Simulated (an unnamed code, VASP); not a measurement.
# TeMoS in two plane-wave programs

Aim: how closely do two programs agree when they are given the same cell, functional and k mesh? Of the first pair: The structure shown is the start of the unnamed-code relaxation below; VASP solves that cell, so the two are compared at the walk's first step.

Program: the unnamed code. Level of theory: plane waves, with VASP 6.6.1 beside it; PBEsol with D3(BJ). Results are calculated unless marked as measured.

**1. The structure**

The cell holds 3 atoms: 1 Mo, 1 S and 1 Te. Its edges and angles: a = 3.368 Å, b = 3.368 Å, c = 34.000 Å, α = 90.0°, β = 90.0°, γ = 120.0°. Vacuum lies along c.

**2. The unnamed code: relaxation, PBEsol with D3(BJ)**

The unnamed code runs on its PAW soft_1 files.

The two programs are compared at the cell with which this relaxation starts, whose forces are those of its first step.

Input file input.yaml:

```yaml
crystal:
  lattice:
    - [3.3675, 0.0, 0.0]
    - [-1.68375, 2.9163405472, 0.0]
    - [0.0, 0.0, 34.0]
  atoms:
    - { symbol: Mo, position: [0.3333333333, 0.6666666667, 0.5] }
    - { symbol: S, position: [0.6666666667, 0.3333333333, 0.5497058823] }
    - { symbol: Te, position: [0.6666666667, 0.3333333333, 0.4502941177] }
  periodic: [true, true, false]
kpoints:
  mp_grid: { grid: [9, 9, 1] }
hamiltonian:
  xc: pbesol
  dispersion: d3bj
  pseudopotentials: { kind: paw, paw: { folder: soft_1 }, xc_functional: pbe }
scf:
  occupations: { method: fermi_dirac, width: 0.02 }
relax:
  f_tol: 0.01
  max_steps: 100
  cell: {}
output:
  write_density: true
  write_potential: true
  elf: true
  volumetric_format: npy
```

Launch:

```sh
dft run input.yaml --threads 8 --pin off --max-ram 17510MiB --backend cpu --events-out ev --progress --plain --runs-dir out
```

Numbers of over 12 decimals in the logs are rounded to 6 here.

What it wrote:

```text
Engine: dft, aarch64-unknown-linux-gnu
Pseudopotentials: kind: paw
Pseudopotential: Mo, paw, valence charge 14, recommended cutoff 420 eV (normal), soft_1/Mo.paw
Pseudopotential: S, paw, valence charge 6, recommended cutoff 420 eV (normal), soft_1/S.paw
Pseudopotential: Te, paw, valence charge 16, recommended cutoff 420 eV (normal), soft_1/Te.paw
Functional definition: PBEsol
  exchange = pbesol_x
  correlation = pbesol_c
Crystal: 3 atoms, lattice volume = 333.906 Å³
Basis set: ecut = 420 eV, 6581 PW (Γ), exchange–correlation on 48×48×480 points (8 copies of the dense FFT grid, shifted against one another)
Bands: 22, of which v1, the nominal top of the filled ones, is band 18 counted from 1 (17 counted from 0)
Symmetry: 6 space group operations
Space group: P3m1 (ITA 156), of the structure as read, at distance tolerance 6.9e-5 Å
k-points: 12 of 81 (time reversal used)
Non-local potential: Mo, projectors of the file, l = 0: 3, l = 1: 2, l = 2: 2, l = 3: 1
Non-local potential: S, projectors of the file, l = 0: 2, l = 1: 2, l = 2: 1
Non-local potential: Te, projectors of the file, l = 0: 2, l = 1: 2, l = 2: 2, l = 3: 1
PAW form: soft (Blöchl's): semilocal exchange-correlation on the pseudo side does not see the compensation charge
PAW frozen core: Mo, regenerated for the run's functional, and the local potential with it (the file was generated under x = pbe(κ = 0.804, μ = 0.219515), c = pbe(β = 0.066725))
PAW frozen core: S, regenerated for the run's functional, and the local potential with it (the file was generated under x = pbe(κ = 0.804, μ = 0.219515), c = pbe(β = 0.066725))
PAW frozen core: Te, regenerated for the run's functional, and the local potential with it (the file was generated under x = pbe(κ = 0.804, μ = 0.219515), c = pbe(β = 0.066725))
PAW one-centre angular grid: Mo, 590 points (default); XC on 64 Gauss nodes
PAW one-centre angular grid: S, 110 points (default); XC on 64 Gauss nodes
PAW one-centre angular grid: Te, 590 points (default); XC on 64 Gauss nodes
Initial density: superposition of atomic densities (neutral atoms: chi_scale 0, normalization atom)
Initial wavefunctions: pseudopotential atomic-orbital guess
Functional: x = pbesol(κ = 0.804, μ = 0.123457), c = pbesol(β = 0.046)
SCF iter   1: F=—  HF=-12687.033922 eV  |F-HF|=—  |Δ(HF+E_count)|=         —  Δρ=3.02e-2  dr2=5.26e0  ethr=3.10e-3  ⟨swp⟩=19.1  Hψ=2580  notcnv=0
preconditioner: auto → Resta (q_TF=auto, 1.882 Å⁻¹)  ε∞=2.2  [insulator: Δε(μ)=1.446 eV  Ē_g=7.875 eV  σ=0.020 eV  W_gap=1.00  n_scr=20 (ndim 8)  ℏωp=8.6 eV  f_vac=0.775  D(μ)=0.00/eV (n_scr^D=0)  ε∞_Penn≈2.2  vacuum switching on, ρ_ref=4.5e-3 e/Å³]
SCF iter   2: F=—  HF=-12687.182252 eV  |F-HF|=—  |Δ(HF+E_count)|=   1.48e-1  Δρ=3.02e-2  dr2=1.40e1  ethr=3.10e-3  ⟨swp⟩=4.8  Hψ=842  notcnv=0  recentre
SCF iter   3: F=—  HF=-12686.175238 eV  |F-HF|=—  |Δ(HF+E_count)|=    1.01e0  Δρ=1.48e-2  dr2=1.53e0  ethr=3.10e-3  ⟨swp⟩=4.8  Hψ=727  notcnv=0
SCF iter   4: F=—  HF=-12685.944381 eV  |F-HF|=—  |Δ(HF+E_count)|=   2.31e-1  Δρ=4.72e-3  dr2=2.23e-1  ethr=3.10e-3  ⟨swp⟩=4.2  Hψ=543  notcnv=0
SCF iter   5: F=—  HF=-12685.928108 eV  |F-HF|=—  |Δ(HF+E_count)|=   1.63e-2  Δρ=2.54e-3  dr2=1.94e-2  ethr=6.20e-4  ⟨swp⟩=3.5  Hψ=526  notcnv=0
SCF iter   6: F=—  HF=-12685.925240 eV  |F-HF|=—  |Δ(HF+E_count)|=   2.87e-3  Δρ=7.56e-4  dr2=3.12e-3  ethr=5.39e-5  ⟨swp⟩=4.0  Hψ=681  notcnv=0
SCF iter   7: F=—  HF=-12685.925043 eV  |F-HF|=—  |Δ(HF+E_count)|=   1.97e-4  Δρ=1.48e-4  dr2=8.13e-5  ethr=8.67e-6  ⟨swp⟩=2.7  Hψ=450  notcnv=0
SCF iter   8: F=—  HF=-12685.925039 eV  |F-HF|=—  |Δ(HF+E_count)|=   3.51e-6  Δρ=5.41e-5  dr2=1.66e-5  ethr=2.26e-7  ⟨swp⟩=3.8  Hψ=632  notcnv=0
SCF iter   9: F=—  HF=-12685.925041 eV  |F-HF|=—  |Δ(HF+E_count)|=   1.74e-6  Δρ=1.93e-5  dr2=1.94e-6  ethr=4.62e-8  ⟨swp⟩=2.6  Hψ=431  notcnv=0
SCF iter  10: F=-12685.925041 eV  HF=-12685.925041 eV  |F-HF|=1.13e-8  |Δ(HF+E_count)|=   7.16e-8  Δρ=3.36e-6  dr2=4.49e-8  ethr=2.78e-10  ⟨swp⟩=15.2  Hψ=3167  notcnv=0
SCF 1 converged in 10 iterations: F = -12685.925041 eV  dr2 = 4.49e-8
  greatest PAW one-centre occupation: 0.999 electrons in one spin orbital (limit 2), on the Mo atom at site 0 (counted from 0), in its partial waves of l = 0
relax step   1: F+E_penalty+E_count = -12685.92504123 eV  Δ(F+E_penalty+E_count) = +0.000e0 eV  max|allowed force component| = 5.222e0 eV/Å  Δτ_max = 0.0000 Å  P = -2.172 N/m  Ω = 333.906 Å³  fix = [c, alpha, beta]  reactions: c -0.000 N/m  (10 SCF iters, dr2 threshold 1.00e-7 eV, accepted)
[...]
relax step   4: F+E_penalty+E_count = -12686.54258506 eV  Δ(F+E_penalty+E_count) = -7.394e-3 eV  max|allowed force component| = 1.671e-1 eV/Å  Δτ_max = 0.0306 Å  P = +0.471 N/m  Ω = 316.221 Å³  energy of the carried Pulay correction = +7.056e-4 eV  fix = [c, alpha, beta]  reactions: c +0.000 N/m  (8 SCF iters, dr2 threshold 3.00e-7 eV, accepted)
[...]
relax step   5: F+E_penalty+E_count = -12686.54397041 eV  Δ(F+E_penalty+E_count) = -1.385e-3 eV  max|allowed force component| = 6.792e-3 eV/Å  Δτ_max = 0.0088 Å  P = -0.020 N/m  Ω = 316.896 Å³  energy of the carried Pulay correction = +6.780e-4 eV  fix = [c, alpha, beta]  reactions: c -0.000 N/m  (6 SCF iters, dr2 threshold 3.00e-7 eV, accepted)
[...]
relax step   6: F+E_penalty+E_count = -12686.54330427 eV  Δ(F+E_penalty+E_count) = +6.661e-4 eV  max|allowed force component| = 6.339e-3 eV/Å  Δτ_max = 0.0000 Å  P = -0.020 N/m  Ω = 316.896 Å³  fix = [c, alpha, beta]  reactions: c -0.000 N/m  stress off target by 1.96e-2 N/m on what of the cell is left free  SCF on the basis re-selected at this cell (its energy is not comparable with the rows above)  (8 SCF iters)
basis re-selected at this cell: Δ(F+E_penalty+E_count) = +6.661e-4 eV, ΔP = +0.001 N/m vs the last step (what re-selecting the basis moved, of the pressure what is left beyond the Pulay correction that the steps carried, after the strain that the cell walked since its last selection, with what the two solves' SCF thresholds leave and, on support functions, any second-order correction that the steps lacked; it is no m [...]
SCF converged after 8 iterations
Free energy (F): -12686.543304 eV
Harris-Foulkes:  -12686.543304 eV  (|F-HF|=5.82e-11)
Internal energy: -12686.543304 eV  (E = F + TS)
E sigma→0 (E₀):  -12686.543304 eV
Fermi energy:    -4.629124 eV
--- Per-component energies (eV) ---
  E_band       = -974.655951
  E_kinetic    = 703.338607
  E_local      = -89617.289012  (includes V_loc(G=0)·N_el)
  E_nonlocal   = 254.456181
  E_hartree    = 44329.122515
  E_xc         = -385.781013
  E_vxc        = -405.068506  (∫ρ·V_xc dr)
  E_paw        = -8341.192301  (= ΣΔE_a)
  E_vpaw       = -568.338259  (= ΣTr[D̂ρ^β])
  E_aug_tail   = 0.000132  (compensation charges beyond the density's cutoff)
  E_ewald      = 40371.074227
  E_disp       = -0.918701  (pairwise vdW)
  E_core_change = 0.646061  (= ΣΔE_core)
  E_smearing   = -0.000000  (= −TS)
  E_closure    = -0.000000  (closes the sum)
  Σ components = -12686.543304   (vs F -12686.543304, Δ=0.00e0)
--- Forces (eV/Å), atoms counted from 1 ---
  atom   1  Mo    -0.00000000    -0.00000000    -0.00091800
  atom   2  S      0.00000000     0.00000000    -0.00542111
  atom   3  Te     0.00000000     0.00000000     0.00633918
  max |Σ_I F_I| component: 7.10e-8 eV/Å
--- 2D stress c σ (N/m, compression-positive) ---
       -0.019619       0.000000       0.000000
        0.000000      -0.019619       0.000000
        0.000000       0.000000      -0.000000
  P = ½ c Tr σ = -0.0196 N/m
--- Band table (eV; the first three rows and the last of 12) ---
  k-point 0: bands = [... 14 lower, -7.8822, -6.0899, -6.0899, -5.2646, -2.4579 (-2.4579°), -2.4579 (-2.4579°), -1.3328, -1.2194]
  k-point 1: bands = [... 14 lower, -7.7050, -6.3775, -6.2321, -5.2972, -2.7022, -2.3876 (-2.3876°), -2.3112, -1.4601]
  k-point 2: bands = [... 14 lower, -7.7940, -6.9739, -6.2844, -5.7263, -3.6516, -2.7233, -2.5241, -1.4594]
  k-point 11: bands = [... 14 lower, -8.6437, -8.4596, -7.3424, -5.5476, -3.9041, -3.0311, -2.1333, -0.6842]
  ° read free of the cell's end (the report's vacuum.weakly_bound_levels)
--- Relaxed structure (5 steps of the walk, 5 accepted, 1 SCFs on fresh bases) ---
  F+E_penalty+E_count = -12686.54330427 eV   max|allowed force component| = 6.339e-3 eV/Å   (the final SCF, on the basis selected at the relaxed cell)
  cell:  # Å, volume = 316.8960 Å³
    - [3.280603, 0.0, 0]
    - [-1.640301, 2.841085, 0]
    - [0, 0, 34.0]
  atoms:
    - { symbol: Mo, position: [0.333333, 0.666667, 0.504212] }
    - { symbol: S, position: [0.666667, 0.333333, 0.547662] }
    - { symbol: Te, position: [0.666667, 0.333333, 0.448125] }
```

Elapsed: 9.4 s, on 8 threads of Arm Neoverse V1, shared host; peak memory 0.79 GiB.

The column dr2 measures how far the density is from self-consistency, as an energy; F and HF (Harris–Foulkes) agree once it is small.

**3. VASP: single point, PBEsol with D3(BJ), start cell, pair 1**

The same cell, functional, mesh and smearing now go to VASP, with its own data sets.

Lines of VASP's logs that name or quote its potential files are left out.

Input file INCAR:

```
SYSTEM = TeMoS
PREC = Accurate
ENCUT = 400
EDIFF = 1E-06
NELM = 120
ISMEAR = -1
SIGMA = 0.02
LREAL = .FALSE.
ALGO = Normal
GGA = PS
IVDW = 12
NBANDS = 19
LASPH = .TRUE.
LORBIT = 11
LWAVE = .FALSE.
LCHARG = .FALSE.
ISIF = 2
LDIPOL = .TRUE.
IDIPOL = 3
DIPOL = 0.5 0.5 0.5
LVHAR = .TRUE.
GGA_COMPAT = .FALSE.
EFERMI = MIDGAP
NELMDL = -8
KPAR = 2
```

Input file POSCAR:

```
TeMoS
1.0
    3.3675000000      0.0000000000      0.0000000000
   -1.6837500000      2.9163410000      0.0000000000
    0.0000000000      0.0000000000     34.0000000000
Mo S Te
1 1 1
Direct
    0.3333332762      0.6666665524      0.5000000000
    0.6666667238      0.3333334476      0.5497058824
    0.6666667238      0.3333334476      0.4502941176
```

Input file KPOINTS:

```
Automatic mesh
0
Gamma
9 9 1
0 0 0
```

The projector-augmented-wave data sets are Mo_sv, S and Te (PBE family, release 64).

Launch:

```sh
mpirun -np 2 vasp_std
```

What it wrote:

```text
[banner, memory and clock lines left out]
running    2 mpi-ranks, on    1 nodes
 distrk:  each k-point on    1 cores,    2 groups
 distr:  one band on    1 cores,    1 groups

 POSCAR found type information on POSCAR MoS Te
 POSCAR found :  3 types and       3 ions
|                                                                             |
|               ----> ADVICE to this user running VASP <----                  |
|                                                                             |
|     You enforced a specific xc type in the INCAR file but a different       |
|     [... a line on the potential file left out ...]
|     I HOPE YOU KNOW WHAT YOU ARE DOING!                                     |
|                                                                             |

 LDA part: xc-table for (Slater+PW92), standard interpolation
 POSCAR, INCAR and KPOINTS ok, starting setup
 FFT: planning ... GRIDC
 FFT: planning ... GRID_SOFT
 FFT: planning ... GRID
 WAVECAR not read
 entering main loop
       N       E                     dE             d eps       ncg     rms          rms(c)
DAV:   1     0.130963522266E+03    0.13096E+03   -0.11215E+04   648   0.807E+02
DAV:   2    -0.947769768896E+01   -0.14044E+03   -0.13614E+03   661   0.186E+02
DAV:   3    -0.216910832011E+02   -0.12213E+02   -0.12160E+02   641   0.506E+01
DAV:   4    -0.218746506679E+02   -0.18357E+00   -0.18302E+00   684   0.685E+00
DAV:   5    -0.218757637388E+02   -0.11131E-02   -0.11127E-02   587   0.577E-01
DAV:   6    -0.218757942041E+02   -0.30465E-04   -0.30465E-04   703   0.808E-02
DAV:   7    -0.218757943658E+02   -0.16174E-06   -0.16157E-06   593   0.607E-03
DAV:   8    -0.218757943691E+02   -0.33051E-08   -0.32369E-08   519   0.827E-04    0.189E+01
DAV:   9    -0.212112364095E+02    0.66456E+00   -0.10382E+01   526   0.179E+01    0.787E+00
DAV:  10    -0.211471870287E+02    0.64049E-01   -0.98865E+00   530   0.148E+01    0.559E+00
DAV:  11    -0.207338005288E+02    0.41339E+00   -0.21059E+00   526   0.777E+00    0.129E+00
DAV:  12    -0.207396722391E+02   -0.58717E-02   -0.10294E-01   591   0.175E+00    0.835E-01
DAV:  13    -0.207353361230E+02    0.43361E-02   -0.33565E-02   508   0.992E-01    0.346E-01
DAV:  14    -0.207347350879E+02    0.60104E-03   -0.35829E-03   529   0.341E-01    0.198E-01
[...]
DAV:  21    -0.207351687774E+02   -0.64835E-04   -0.44433E-06   508   0.106E-02    0.448E-03
DAV:  22    -0.207352103075E+02   -0.41530E-04   -0.15668E-06   442   0.405E-03    0.357E-03
DAV:  23    -0.207352440239E+02   -0.33716E-04   -0.18148E-06   441   0.620E-03    0.215E-03
DAV:  24    -0.207352551295E+02   -0.11106E-04   -0.29210E-07   427   0.223E-03    0.100E-03
DAV:  25    -0.207352589072E+02   -0.37777E-05   -0.71763E-08   358   0.113E-03    0.494E-04
DAV:  26    -0.207352608401E+02   -0.19329E-05   -0.18914E-08   323   0.553E-04    0.284E-04
DAV:  27    -0.207352627295E+02   -0.18893E-05   -0.41499E-08   332   0.521E-04    0.661E-05
DAV:  28    -0.207352631093E+02   -0.37984E-06   -0.50438E-09   298   0.248E-04
   1 F= -.21607684E+02 E0= -.21607684E+02  d E =-.811351E-16
```

Hardware: 2 MPI ranks of Intel Xeon Platinum 8375C at 2.90GHz (Ice Lake), shared host.

(Continued in part 2 of 2.)

[Lines on the potential files, build, host, timing and source positions are cut from VASP's logs without a mark.]

[Logs are printed without paths, hosts, clocks, repeated set-up lines and the standing remarks that a program may print on its own settings, such as how far it seeks lower states.]

[Hosts, paths, dates, database ids (printed as entryN), source tags and the programs' standing remarks are cut or masked in the printed files.]

[VASP runs that did not converge can be left out without a line of their own.]
